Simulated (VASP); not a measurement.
Data:

```xyz
2
Lattice="4.8311 0.0000 0.0000 -2.4155 4.1838 0.0000 0.0000 0.0000 16.0000" Properties=species:S:1:pos:R:3 pbc="T T T"
Sn     2.4155     1.3946     8.0000
Te     0.0000     2.7892     8.0000
```

The numbers are results of r2SCAN meta-GGA, VASP's PBE PAW potentials (set 64) (plane waves; VASP), not measurements. Run with 400 eV cut-off, 6×6×1 Γ-centred mesh, Gaussian smearing of 0.050 eV, potentials Sn_d Te.

The cell holds a wide vacuum, so values per volume refer to the whole cell.

**Question.** The ions and cell shape at fixed volume are relaxed, with the flat sheet's symmetry kept. What does this cell relax into?

**Answer.** 
```xyz
2
Lattice="5.1673 0.0000 0.0000 -2.5836 4.4750 0.0000 0.0000 0.0000 13.9857" Properties=species:S:1:pos:R:3 pbc="T T T"
Sn     2.5836     1.4917     6.9928
Te     0.0000     2.9833     6.9928
```

**Question.** How much energy does the relaxation gain?

**Answer.** The energy (σ→0) changes by -176.6 meV/atom, in 4 ionic steps.

The cell is a hypothetical flat sheet of h-BN type with vacuum, built from a generated structure. Symmetry keeps it flat, so this run doesn't test whether it would buckle. The vacuum gets thinner only because the volume is fixed while the sheet widens.
